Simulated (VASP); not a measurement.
OSZICAR of a VASP run on HO47Si24:

OSZICAR:
```
...
DAV:   1    -0.562101991521E+03    0.76748E-04   -0.11667E-01  1023   0.850E-01    0.734E-02
RMM:   2    -0.562102187015E+03   -0.19549E-03   -0.22438E-03   912   0.112E-01    0.296E-02
RMM:   3    -0.562102188794E+03   -0.17786E-05   -0.19133E-04   913   0.339E-02    0.185E-02
RMM:   4    -0.562102182095E+03    0.66990E-05   -0.57075E-05   801   0.161E-02
  41 F= -.56210218E+03 E0= -.56210218E+03  d E =-.194853E-02  mag=     1.0000
       N       E                     dE             d eps       ncg     rms          rms(c)
DAV:   1    -0.562102374488E+03   -0.18569E-03   -0.84815E-01   918   0.230E+00    0.192E-01
RMM:   2    -0.562103789270E+03   -0.14148E-02   -0.15898E-02   912   0.298E-01    0.773E-02
RMM:   3    -0.562103828739E+03   -0.39469E-04   -0.13639E-03   913   0.905E-02    0.496E-02
RMM:   4    -0.562103801156E+03    0.27583E-04   -0.37009E-04   912   0.422E-02    0.197E-02
RMM:   5    -0.562103811021E+03   -0.98652E-05   -0.69880E-05   749   0.162E-02
  42 F= -.56210381E+03 E0= -.56210381E+03  d E =-.162893E-02  mag=     1.0000
       N       E                     dE             d eps       ncg     rms          rms(c)
DAV:   1    -0.562103714927E+03    0.86229E-04   -0.25364E-01   924   0.126E+00    0.105E-01
RMM:   2    -0.562104143918E+03   -0.42899E-03   -0.48076E-03   912   0.164E-01    0.428E-02
RMM:   3    -0.562104156127E+03   -0.12208E-04   -0.41607E-04   913   0.500E-02    0.277E-02
RMM:   4    -0.562104147148E+03    0.89787E-05   -0.11682E-04   875   0.237E-02    0.101E-02
RMM:   5    -0.562104149950E+03   -0.28021E-05   -0.19854E-05   570   0.902E-03
  43 F= -.56210415E+03 E0= -.56210415E+03  d E =-.196786E-02  mag=     1.0000
       N       E                     dE             d eps       ncg     rms          rms(c)
DAV:   1    -0.562104129311E+03    0.17837E-04   -0.25901E-02  1032   0.402E-01    0.336E-02
RMM:   2    -0.562104173712E+03   -0.44400E-04   -0.49882E-04   912   0.529E-02    0.139E-02
RMM:   3    -0.562104175044E+03   -0.13321E-05   -0.44807E-05   688   0.162E-02    0.908E-03
RMM:   4    -0.562104174067E+03    0.97629E-06   -0.11639E-05   534   0.745E-03
  44 F= -.56210417E+03 E0= -.56210417E+03  d E =-.199197E-02  mag=     1.0000
       N       E                     dE             d eps       ncg     rms          rms(c)
DAV:   1    -0.562104381255E+03   -0.20621E-03   -0.39849E-01   918   0.158E+00    0.160E-01
RMM:   2    -0.562105059879E+03   -0.67862E-03   -0.78824E-03   912   0.212E-01    0.569E-02
RMM:   3    -0.562105061296E+03   -0.14166E-05   -0.68947E-04   913   0.648E-02    0.346E-02
RMM:   4    -0.562105043172E+03    0.18123E-04   -0.21200E-04   911   0.318E-02    0.129E-02
RMM:   5    -0.562105046905E+03   -0.37328E-05   -0.34454E-05   624   0.115E-02
  45 F= -.56210505E+03 E0= -.56210505E+03  d E =-.872838E-03  mag=     1.0000
       N       E                     dE             d eps       ncg     rms          rms(c)
DAV:   1    -0.562105035660E+03    0.75126E-05   -0.41270E-02  1032   0.510E-01    0.511E-02
RMM:   2    -0.562105107754E+03   -0.72094E-04   -0.83646E-04   912   0.691E-02    0.190E-02
RMM:   3    -0.562105107679E+03    0.75110E-07   -0.75304E-05   857   0.213E-02    0.117E-02
RMM:   4    -0.562105105411E+03    0.22679E-05   -0.24413E-05   559   0.107E-02
  46 F= -.56210511E+03 E0= -.56210511E+03  d E =-.931344E-03  mag=     1.0000
       N       E                     dE             d eps       ncg     rms          rms(c)
DAV:   1    -0.562105259078E+03   -0.15140E-03   -0.32525E-01   918   0.143E+00    0.133E-01
RMM:   2    -0.562105807996E+03   -0.54892E-03   -0.63584E-03   912   0.190E-01    0.512E-02
RMM:   3    -0.562105813075E+03   -0.50793E-05   -0.54968E-04   913   0.577E-02    0.316E-02
RMM:   4    -0.562105799247E+03    0.13828E-04   -0.18127E-04   909   0.288E-02    0.978E-03
RMM:   5    -0.562105801619E+03   -0.23722E-05   -0.29968E-05   604   0.104E-02
  47 F= -.56210580E+03 E0= -.56210580E+03  d E =-.696208E-03  mag=     1.0000
       N       E                     dE             d eps       ncg     rms          rms(c)
DAV:   1    -0.562105784755E+03    0.14491E-04   -0.38917E-02  1032   0.495E-01    0.462E-02
RMM:   2    -0.562105852826E+03   -0.68071E-04   -0.78898E-04   912   0.670E-02    0.182E-02
RMM:   3    -0.562105853078E+03   -0.25171E-06   -0.70295E-05   836   0.205E-02    0.114E-02
RMM:   4    -0.562105850893E+03    0.21852E-05   -0.24461E-05   564   0.105E-02
  48 F= -.56210585E+03 E0= -.56210585E+03  d E =-.745482E-03  mag=     1.0000
       N       E                     dE             d eps       ncg     rms          rms(c)
DAV:   1    -0.562105844919E+03    0.81590E-05   -0.41971E-01   912   0.162E+00    0.131E-01
RMM:   2    -0.562106546542E+03   -0.70162E-03   -0.78876E-03   912   0.212E-01    0.520E-02
RMM:   3    -0.562106561888E+03   -0.15346E-04   -0.65761E-04   913   0.637E-02    0.327E-02
RMM:   4    -0.562106546615E+03    0.15273E-04   -0.18769E-04   910   0.303E-02    0.871E-03
RMM:   5    -0.562106549595E+03   -0.29805E-05   -0.30617E-05   606   0.108E-02
  49 F= -.56210655E+03 E0= -.56210655E+03  d E =-.698703E-03  mag=     1.0000
       N       E                     dE             d eps       ncg     rms          rms(c)
DAV:   1    -0.562106384186E+03    0.16243E-03   -0.17238E-01   924   0.104E+00    0.842E-02
RMM:   2    -0.562106674862E+03   -0.29068E-03   -0.32639E-03   912   0.136E-01    0.335E-02
RMM:   3    -0.562106681163E+03   -0.63012E-05   -0.27535E-04   913   0.412E-02    0.211E-02
RMM:   4    -0.562106674478E+03    0.66851E-05   -0.80764E-05   847   0.198E-02
  50 F= -.56210667E+03 E0= -.56210667E+03  d E =-.823585E-03  mag=     1.0000
       N       E                     dE             d eps       ncg     rms          rms(c)
DAV:   1    -0.562106564144E+03    0.11702E-03   -0.40536E-01   912   0.159E+00    0.131E-01
RMM:   2    -0.562107247273E+03   -0.68313E-03   -0.77421E-03   912   0.210E-01    0.509E-02
RMM:   3    -0.562107262214E+03   -0.14941E-04   -0.65064E-04   913   0.632E-02    0.320E-02
RMM:   4    -0.562107248104E+03    0.14110E-04   -0.18866E-04   910   0.302E-02    0.854E-03
RMM:   5    -0.562107251063E+03   -0.29591E-05   -0.31760E-05   614   0.107E-02
  51 F= -.56210725E+03 E0= -.56210725E+03  d E =-.576585E-03  mag=     1.0000
       N       E                     dE             d eps       ncg     rms          rms(c)
DAV:   1    -0.562107158286E+03    0.89818E-04   -0.93989E-02   978   0.767E-01    0.631E-02
RMM:   2    -0.562107317958E+03   -0.15967E-03   -0.18086E-03   912   0.101E-01    0.245E-02
RMM:   3    -0.562107321297E+03   -0.33389E-05   -0.15392E-04   913   0.307E-02    0.154E-02
RMM:   4    -0.562107317664E+03    0.36332E-05   -0.46039E-05   739   0.148E-02
  52 F= -.56210732E+03 E0= -.56210732E+03  d E =-.643186E-03  mag=     1.0000
       N       E                     dE             d eps       ncg     rms          rms(c)
DAV:   1    -0.562107259641E+03    0.61656E-04   -0.33287E-01   912   0.144E+00    0.114E-01
RMM:   2    -0.562107822085E+03   -0.56244E-03   -0.63491E-03   912   0.190E-01    0.454E-02
RMM:   3    -0.562107837492E+03   -0.15406E-04   -0.52956E-04   913   0.570E-02    0.292E-02
RMM:   4    -0.562107827218E+03    0.10273E-04   -0.15231E-04   907   0.274E-02    0.758E-03
RMM:   5    -0.562107829728E+03   -0.25094E-05   -0.24645E-05   586   0.963E-03
  53 F= -.56210783E+03 E0= -.56210783E+03  d E =-.512064E-03  mag=     1.0000
       N       E                     dE             d eps       ncg     rms          rms(c)
DAV:   1    -0.562107611340E+03    0.21588E-03   -0.19177E-01   918   0.109E+00    0.863E-02
RMM:   2    -0.562107938232E+03   -0.32689E-03   -0.36741E-03   912   0.144E-01    0.343E-02
RMM:   3    -0.562107947464E+03   -0.92318E-05   -0.30869E-04   913   0.435E-02    0.221E-02
RMM:   4    -0.562107941516E+03    0.59484E-05   -0.89797E-05   858   0.210E-02
  54 F= -.56210794E+03 E0= -.56210794E+03  d E =-.623852E-03  mag=     1.0000
       N       E                     dE             d eps       ncg     rms          rms(c)
DAV:   1    -0.562107843674E+03    0.10379E-03   -0.31425E-01   912   0.140E+00    0.107E-01
RMM:   2    -0.562108374154E+03   -0.53048E-03   -0.59489E-03   912   0.184E-01    0.438E-02
RMM:   3    -0.562108388900E+03   -0.14745E-04   -0.49800E-04   913   0.552E-02    0.284E-02
RMM:   4    -0.562108376850E+03    0.12050E-04   -0.14371E-04   907   0.264E-02    0.780E-03
RMM:   5    -0.562108379073E+03   -0.22228E-05   -0.24106E-05   584   0.951E-03
  55 F= -.56210838E+03 E0= -.56210838E+03  d E =-.437557E-03  mag=     1.0000
       N       E                     dE             d eps       ncg     rms          rms(c)
DAV:   1    -0.562108206947E+03    0.16990E-03   -0.14700E-01   924   0.959E-01    0.730E-02
RMM:   2    -0.562108456890E+03   -0.24994E-03   -0.27990E-03   912   0.126E-01    0.296E-02
RMM:   3    -0.562108463378E+03   -0.64874E-05   -0.23570E-04   913   0.380E-02    0.192E-02
RMM:   4    -0.562108456898E+03    0.64793E-05   -0.70531E-05   842   0.184E-02
  56 F= -.56210846E+03 E0= -.56210846E+03  d E =-.515383E-03  mag=     1.0000
       N       E                     dE             d eps       ncg     rms          rms(c)
DAV:   1    -0.562108364224E+03    0.99153E-04   -0.26873E-01   918   0.130E+00    0.102E-01
RMM:   2    -0.562108825360E+03   -0.46114E-03   -0.51502E-03   912   0.171E-01    0.418E-02
RMM:   3    -0.562108838346E+03   -0.12986E-04   -0.43443E-04   913   0.515E-02    0.269E-02
RMM:   4    -0.562108829132E+03    0.92141E-05   -0.12581E-04   895   0.248E-02    0.801E-03
RMM:   5    -0.562108831162E+03   -0.20298E-05   -0.20499E-05   571   0.888E-03
  57 F= -.56210883E+03 E0= -.56210883E+03  d E =-.374263E-03  mag=     1.0000
```

### Question
Which electronic solver shows in the log?

### Answer
It is blocked Davidson (ALGO = Normal, or the opening steps of other solvers) and then RMM-DIIS (ALGO = Fast or VeryFast). The INCAR had ALGO = Fast.

### Question
How was spin treated?

### Answer
Collinear spin (ISPIN = 2): the summary line carries one mag value, 1.00 μB in the cell.

### Question
Can the final energy be trusted as converged?

### Answer
The calculation finished and met its thresholds. It stopped with EDIFF = 1E-5, NELM = 100, NSW = 60 and EDIFFG = -0.03 after 57 ionic steps (PBE GGA, plane waves, VASP's PBE PAW potentials (set 64)).  The supercell is sampled at Γ alone, which is coarse: total energies, pressure and levels can be off, energies of defects by several tenths of an eV. The run has a spin-polarised start.

The cell is a supercell of α-quartz SiO2 in which one H replaces one O (H_O3), relaxed at fixed cell. The total moment is held at 1 μB (NUPDOWN = 1), the smallest that an odd number of electrons allows; higher spin states were not tried.
